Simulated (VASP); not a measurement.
These are LDA (Ceperley-Alder, Perdew-Zunger), VASP's LDA PAW potentials (set 64) (plane waves; VASP) values and carry that method's errors.

The input files of a VASP run:

**POSCAR**
```
MoSe2
1
    3.2530269571     0.0000000000     0.0000000000
   -1.6265134786     2.8172043914     0.0000000000
    0.0000000000     0.0000000000    12.7446460643
Mo Se
2 4
Direct
  0.6666670000   0.3333330000   0.7500000000
  0.3333330000   0.6666670000   0.2500000000
  0.6666670000   0.3333330000   0.3790000000
  0.3333330000   0.6666670000   0.8790000000
  0.3333330000   0.6666670000   0.6210000000
  0.6666670000   0.3333330000   0.1210000000
```

KPOINTS:
```
K-points
0
G
  10 10 3
0 0 0
```

INCAR:
```
SYSTEM  =  MoSe2
PREC  =  Normal; ENCUT  =  400; LREAL  =  .FALSE.
LASPH  =  .TRUE.
EDIFF  =  1E-5; NELM  =  100; NELMIN  =  4
ALGO  =  Fast; LMAXMIX  =  4
ISMEAR  =  0; SIGMA  =  0.05
IBRION  =  2; NSW  =  20; ISIF  =  2
EDIFFG  =  -0.03
LWAVE  =  .FALSE.; LCHARG  =  .FALSE.
```

POTCAR, in this order: Mo_sv Se (LDA.64 set). Program: vasp_std.

The resulting files:

File OSZICAR:
```
       N       E                     dE             d eps       ncg     rms          rms(c)
DAV:   1     0.390415488202E+03    0.39042E+03   -0.25429E+04  2000   0.128E+03
DAV:   2    -0.234670396642E+02   -0.41388E+03   -0.40422E+03  2120   0.361E+02
DAV:   3    -0.467613593693E+02   -0.23294E+02   -0.22767E+02  2204   0.714E+01
DAV:   4    -0.472435701912E+02   -0.48221E+00   -0.48053E+00  2111   0.997E+00
DAV:   5    -0.472533700580E+02   -0.97999E-02   -0.97970E-02  2171   0.129E+00    0.282E+01
RMM:   6    -0.457271132255E+02    0.15263E+01   -0.11928E+01  1814   0.167E+01    0.727E+00
RMM:   7    -0.453078257879E+02    0.41929E+00   -0.19136E+00  1736   0.667E+00    0.593E+00
RMM:   8    -0.452536199637E+02    0.54206E-01   -0.68472E-01  1741   0.404E+00    0.766E-01
RMM:   9    -0.452609901169E+02   -0.73702E-02   -0.18183E-01  1891   0.141E+00    0.547E-01
RMM:  10    -0.452568825052E+02    0.41076E-02   -0.34508E-02  1797   0.697E-01    0.131E-01
RMM:  11    -0.452570076860E+02   -0.12518E-03   -0.76904E-03  1840   0.308E-01    0.631E-02
RMM:  12    -0.452572052336E+02   -0.19755E-03   -0.21960E-03  1864   0.126E-01    0.389E-02
RMM:  13    -0.452572206091E+02   -0.15375E-04   -0.27769E-04  1653   0.552E-02    0.113E-02
RMM:  14    -0.452572212683E+02   -0.65925E-06   -0.68388E-05  1332   0.257E-02
   1 F= -.45257221E+02 E0= -.45257221E+02  d E =-.452572E+02
       N       E                     dE             d eps       ncg     rms          rms(c)
DAV:   1    -0.452637885237E+02   -0.65679E-02   -0.70609E-01  1981   0.321E+00    0.600E-01
RMM:   2    -0.452659410822E+02   -0.21526E-02   -0.29354E-02  1740   0.708E-01    0.365E-01
RMM:   3    -0.452662216216E+02   -0.28054E-03   -0.31884E-03  1701   0.260E-01    0.167E-01
RMM:   4    -0.452662491545E+02   -0.27533E-04   -0.51541E-04  1617   0.101E-01    0.477E-02
RMM:   5    -0.452662492132E+02   -0.58744E-07   -0.13064E-04  1594   0.560E-02    0.182E-02
RMM:   6    -0.452662497204E+02   -0.50721E-06   -0.19113E-05  1077   0.187E-02
   2 F= -.45266250E+02 E0= -.45266250E+02  d E =-.902845E-02
       N       E                     dE             d eps       ncg     rms          rms(c)
DAV:   1    -0.452663613905E+02   -0.11218E-03   -0.15606E-02  2121   0.476E-01    0.894E-02
RMM:   2    -0.452664065988E+02   -0.45208E-04   -0.64197E-04  1509   0.105E-01    0.530E-02
RMM:   3    -0.452664130081E+02   -0.64093E-05   -0.72403E-05  1354   0.393E-02    0.252E-02
RMM:   4    -0.452664135510E+02   -0.54294E-06   -0.10868E-05   943   0.152E-02
   3 F= -.45266414E+02 E0= -.45266414E+02  d E =-.919228E-02
```

OUTCAR:
```
------------------------ aborting loop because EDIFF is reached ----------------------------------------
  FORCE on cell =-STRESS in cart. coord.  units (eV):
  Direction    XX          YY          ZZ          XY          YZ          ZX
  --------------------------------------------------------------------------------------
  Total       -0.2102077     -0.2102077     -0.1531024      0.0000000     -0.0000000      0.0000000
  in kB       -2.8835356     -2.8835364     -2.1001915      0.0000000     -0.0000000      0.0000000
  external PRESSURE =      -2.6224211 kB  Pullay stress =       0.0000000 kB
  volume of cell :      116.80
      direct lattice vectors                 reciprocal lattice vectors
     3.253026957  0.000000000  0.000000000     0.307405999  0.177480910  0.000000000
    -1.626513479  2.817204391  0.000000000     0.000000000  0.354961821  0.000000000
     0.000000000  0.000000000 12.744646064     0.000000000  0.000000000  0.078464321
  FREE ENERGIE OF THE ION-ELECTRON SYSTEM (eV)
  ---------------------------------------------------
  free  energy   TOTEN  =       -45.2664135510 eV

  energy  without entropy=      -45.2664135510  energy(sigma->0) =      -45.26641355

 reached required accuracy - stopping structural energy minimisation
```
(Selected blocks of OUTCAR.)

### CONTCAR
```
MoSe2
   1.00000000000000
     3.2530269570999999    0.0000000000000000    0.0000000000000000
    -1.6265134786000000    2.8172043913999998    0.0000000000000000
     0.0000000000000000    0.0000000000000000   12.7446460642999995
  Mo              Se
     2     4
Direct
     0.6666669999999968    0.3333330000000032    0.7500000000000000
     0.3333330000000032    0.6666669999999968    0.2500000000000000
     0.6666669999999968    0.3333330000000032    0.3802534666247770
     0.3333330000000032    0.6666669999999968    0.8802534666247770
     0.3333330000000032    0.6666669999999968    0.6197465333752230
     0.6666669999999968    0.3333330000000032    0.1197465333752230
```

The compound is MoSe2 in the 2H layered structure. This run relaxes the ions in a fixed cell. Symmetry was kept, so distortions that lower it aren't found.
